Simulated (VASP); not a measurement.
Method: LDA (Ceperley-Alder, Perdew-Zunger), VASP's LDA PAW potentials (set 64) (plane waves; VASP 6.6.1).

VASP ran on this input.

POSCAR:
```
MgSe
1
   -0.0000000000     2.9329120595     2.9329120595
    2.9329120595    -0.0000000000     2.9329120595
    2.9329120595     2.9329120595    -0.0000000000
Mg Se
1 1
Direct
  0.0000000000   0.0000000000   0.0000000000
  0.2500000000   0.2500000000   0.2500000000
```

File KPOINTS:
```
Automatic mesh
0
Gamma
7 7 7
0 0 0
```

### INCAR
```
SYSTEM = MgSe
PREC = Accurate; ENCUT = 400; LREAL = F
LASPH = T
EDIFF = 1E-6; NELM = 100; ALGO = Normal
LMAXMIX = 4
ISMEAR = 0; SIGMA = 0.05
IBRION = 2; NSW = 60; ISIF = 3
EDIFFG = -0.01
LWAVE = F; LCHARG = F
```

POTCAR, in this order: Mg Se (LDA.64 set). Program: vasp_std.

The run wrote:

### OSZICAR
```
       N       E                     dE             d eps       ncg     rms          rms(c)
DAV:   1     0.220211191561E+02    0.22021E+02   -0.29442E+03   320   0.613E+02
DAV:   2    -0.767244851282E+01   -0.29694E+02   -0.28730E+02   416   0.961E+01
DAV:   3    -0.886989627167E+01   -0.11974E+01   -0.11974E+01   376   0.268E+01
DAV:   4    -0.887437993766E+01   -0.44837E-02   -0.44837E-02   504   0.190E+00
DAV:   5    -0.887438220967E+01   -0.22720E-05   -0.22720E-05   392   0.407E-02    0.309E+00
DAV:   6    -0.852438141329E+01    0.35000E+00   -0.83175E-01   336   0.405E+00    0.187E+00
DAV:   7    -0.847268963434E+01    0.51692E-01   -0.25176E-01   368   0.230E+00    0.100E+00
DAV:   8    -0.847018992127E+01    0.24997E-02   -0.77288E-03   376   0.588E-01    0.288E-01
DAV:   9    -0.847003832910E+01    0.15159E-03   -0.34914E-04   424   0.104E-01    0.156E-01
DAV:  10    -0.847004727780E+01   -0.89487E-05   -0.13476E-04   368   0.593E-02    0.766E-03
DAV:  11    -0.847004801373E+01   -0.73593E-06   -0.12020E-06   416   0.872E-03
   1 F= -.84700480E+01 E0= -.84700480E+01  d E =-.847005E+01
```

### OUTCAR
```
------------------------ aborting loop because EDIFF is reached ----------------------------------------
  FORCE on cell =-STRESS in cart. coord.  units (eV):
  Direction    XX          YY          ZZ          XY          YZ          ZX
  --------------------------------------------------------------------------------------
  Total       -0.0080360     -0.0080360     -0.0080360      0.0000000      0.0000000     -0.0000000
  in kB       -0.2551663     -0.2551663     -0.2551663      0.0000000      0.0000000     -0.0000000
  external PRESSURE =      -0.2551663 kB  Pullay stress =       0.0000000 kB
  volume of cell :       50.46
      direct lattice vectors                 reciprocal lattice vectors
     0.000000000  2.932912060  2.932912060    -0.170479029  0.170479029  0.170479029
     2.932912060  0.000000000  2.932912060     0.170479029 -0.170479029  0.170479029
     2.932912060  2.932912060  0.000000000     0.170479029  0.170479029 -0.170479029
 POSITION                                       TOTAL-FORCE (eV/Angst)
 -----------------------------------------------------------------------------------
      0.00000      0.00000      0.00000         0.000000      0.000000      0.000000
      1.46646      1.46646      1.46646        -0.000000     -0.000000     -0.000000
 -----------------------------------------------------------------------------------
    total drift:                               -0.000000     -0.000000     -0.000000
  FREE ENERGIE OF THE ION-ELECTRON SYSTEM (eV)
  ---------------------------------------------------
  free  energy   TOTEN  =        -8.4700480137 eV

  energy  without entropy=       -8.4700480137  energy(sigma->0) =       -8.47004801

 reached required accuracy - stopping structural energy minimisation
```
(Selected blocks of OUTCAR.)

**OUTCAR**
```
 val. band max:        0.8228631785   @ k =   0.0000   0.0000   0.0000

 cond. band min:       3.4015297660   @ k =   0.0000   0.0000   0.0000


 Fermi energy:         1.0489920214

 k-point     1 :       0.0000    0.0000    0.0000
  band No.  band energies     occupation
      1     -10.9549      2.00000
      2       0.8229      2.00000
      3       0.8229      2.00000
      4       0.8229      2.00000
      5       3.4015      0.00000
      6       7.9105      0.00000
      7       7.9105      0.00000
      8       7.9105      0.00000

 k-point     2 :       0.1429    0.0000    0.0000
  band No.  band energies     occupation
      1     -10.8518      2.00000
      2      -0.1921      2.00000
      3       0.7409      2.00000
      4       0.7409      2.00000
      5       4.3342      0.00000
      6       7.7295      0.00000
      7       8.1305      0.00000
      8       8.1305      0.00000

 k-point     3 :       0.2857    0.0000    0.0000
  band No.  band energies     occupation
      1     -10.6002      2.00000
      2      -1.5995      2.00000
      3       0.5733      2.00000
      4       0.5733      2.00000
      5       5.0375      0.00000
      6       8.0878      0.00000
      7       8.0878      0.00000
      8       8.2212      0.00000

 k-point     4 :       0.4286    0.0000    0.0000
  band No.  band energies     occupation
      1     -10.3736      2.00000
      2      -2.4702      2.00000
      3       0.4525      2.00000
      4       0.4525      2.00000
      5       5.0009      0.00000
      6       7.7428      0.00000
      7       7.7428      0.00000
      8       8.9056      0.00000

 k-point     5 :       0.1429    0.1429    0.0000
  band No.  band energies     occupation
      1     -10.8176      2.00000
      2      -0.1935      2.00000
      3       0.5502      2.00000
      4       0.5502      2.00000
      5       4.6827      0.00000
      6       7.1660      0.00000
      7       8.5110      0.00000
...
```

The structure comes from a computed database's MgSe entry (F-43m); how it stands against other phases isn't given here. It was relaxed first. The start is the result of an earlier pass.
